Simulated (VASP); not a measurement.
Calculation: HSE06 screened hybrid, VASP's PBE PAW potentials (set 64) (plane waves; VASP 6.6.1).

The input files of a VASP run:

**INCAR**
```
SYSTEM = BC62
PREC = Normal; ENCUT = 400; LREAL = Auto
LASPH = .TRUE.; ISYM = 0; NELECT = 250.0
EDIFF = 1E-5; NELM = 50; NELMIN = 4
ALGO = Normal
ISMEAR = 0; SIGMA = 0.05
GGA = PE; LHFCALC = .TRUE.; AEXX = 0.25
HFSCREEN = 0.2; PRECFOCK = Fast
ISPIN = 2; MAGMOM = 63*0.0317; NUPDOWN = 2
ISIF = 0
LWAVE = .FALSE.; LCHARG = .FALSE.; LORBIT = 10
```

KPOINTS:
```
K-points
0
Gamma
 1 1 1
```

File POSCAR:
```
BC62
7.1465550
  1.0000000222   0.0000000000   0.0000000000
  0.0000000000   1.0000000222   0.0000000000
  0.0000000000   0.0000000000   1.0000000222
C B
62 1
direct
  0.4996833440   0.9997641196   0.9997854957
  0.6244408288   0.1269154277   0.1271956930
  0.7488874512   0.2513290544   0.0015125716
  0.8727638670   0.3749005456   0.1281842869
  0.7486318464   0.0021891454   0.2525097773
  0.8740422643   0.1266113300   0.3769302669
  0.9998468048   0.0008565921   0.0012981990
  0.1251366459   0.1246881386   0.1252906296
  0.2484895613   0.2499792733   0.9993227168
  0.3751011857   0.3733394131   0.1242817912
  0.4997643440   0.5002784137   0.0006431007
  0.6249504463   0.6226483618   0.1267395335
  0.7513686965   0.7515555398   0.0001654755
  0.8753501537   0.8749045807   0.1256675169
  0.2494283136   0.0002226753   0.2495267819
  0.3770703435   0.1261127288   0.3751582760
  0.4889507802   0.2433204398   0.2398168477
  0.7580442906   0.5095684264   0.2421479479
  0.8736645204   0.6221680501   0.3762291926
  0.5007650016   0.0016775727   0.5004294903
  0.6264046448   0.1252796923   0.6248558637
  0.7612606955   0.2423260266   0.5129706635
  0.8769863024   0.3729018174   0.6263106965
  0.7514345596   0.9998060085   0.7518451174
  0.8759840515   0.1244507296   0.8760867007
  0.0011398356   0.5016644227   0.9998205441
  0.1253781018   0.6240662748   0.1238748121
  0.2505018664   0.7505353464   0.9998247476
  0.3764224466   0.8747113100   0.1238909049
  0.9992426664   0.2514512198   0.2523655598
  0.1260628065   0.3740274487   0.3748397476
  0.2487952957   0.5012481693   0.2492556976
  0.3745887616   0.6251946940   0.3683089104
  0.4992987113   0.7516597238   0.2495334036
  0.6262067253   0.8743771440   0.3748426715
  0.0012528788   0.9996884370   0.5012789926
  0.1260264452   0.1229514940   0.6248964814
  0.2493286294   0.2492711647   0.5014165371
  0.3747817973   0.3674523673   0.6264371080
  0.6326817656   0.6250580549   0.6264995036
  0.7513176586   0.7515019486   0.5015950912
  0.8772452692   0.8744370229   0.6246737993
  0.2507807360   0.9998412486   0.7501691179
  0.3762083569   0.1229833877   0.8752273553
  0.4996630453   0.2491549524   0.7517489730
  0.6262886584   0.3740150620   0.8749359124
  0.7517166483   0.5011028021   0.7520797454
  0.8772430229   0.6240257275   0.8755720080
  0.0005360445   0.7514099099   0.2494734622
  0.1255102109   0.8742622952   0.3753407634
  0.9999780093   0.4999374570   0.5012154061
  0.1266889465   0.6235386325   0.6240322905
  0.2506225722   0.7503302189   0.4990121180
  0.3772217360   0.8737636188   0.6237719060
  0.0018403414   0.2498660496   0.7526933958
  0.1255721715   0.3741500274   0.8756639329
  0.2509178689   0.4994120991   0.7499562919
  0.3768458488   0.6236663409   0.8742672769
  0.5017874648   0.7502757747   0.7501681616
  0.6257543527   0.8741984153   0.8756497165
  0.0011182020   0.7503811207   0.7503854575
  0.1264574301   0.8739525754   0.8745887459
  0.4950847279   0.5060929379   0.5056258180
```

POTCAR, in this order: C B (PBE.64 set). Program: vasp_gam. Read from the step before: WAVECAR.

The cell is charged, with a uniform compensating background. NUPDOWN holds the total moment at 2 μB, a triplet that need not be the defect's ground state. The supercell is sampled at Γ alone, which is coarse: total energies, pressure and levels can be off, energies of defects by several tenths of an eV.

Question: What does the run give for the energy per atom (σ→0) and largest force?

Answer: 
```
Property                        Result
---------------------  ---------------
energy per atom (σ→0)  -10.510 eV/atom
largest force               0.292 eV/Å
```

OSZICAR:
```
...
DAV:   4    -0.662134659805E+03    0.31058E-02   -0.11162E-02   728   0.215E-01    0.709E-01
DAV:   5    -0.662133720251E+03    0.93955E-03   -0.36366E-03   700   0.120E-01    0.383E-01
DAV:   6    -0.662133558307E+03    0.16194E-03   -0.14797E-03   708   0.711E-02    0.204E-01
DAV:   7    -0.662133538487E+03    0.19819E-04   -0.53772E-04   714   0.372E-02    0.113E-01
DAV:   8    -0.662133547741E+03   -0.92533E-05   -0.24668E-04   674   0.237E-02    0.630E-02
DAV:   9    -0.662133559372E+03   -0.11631E-04   -0.11262E-04   500   0.150E-02    0.362E-02
DAV:  10    -0.662133566924E+03   -0.75519E-05   -0.56558E-05   450   0.111E-02
   1 F= -.66213357E+03 E0= -.66213357E+03  d E =-.309950E-16  mag=     2.0000
```

The cell is a supercell with a defect, built from C (diamond): B_C-vac_C, charge +1. The cell's shape comes from a PBE relaxation.
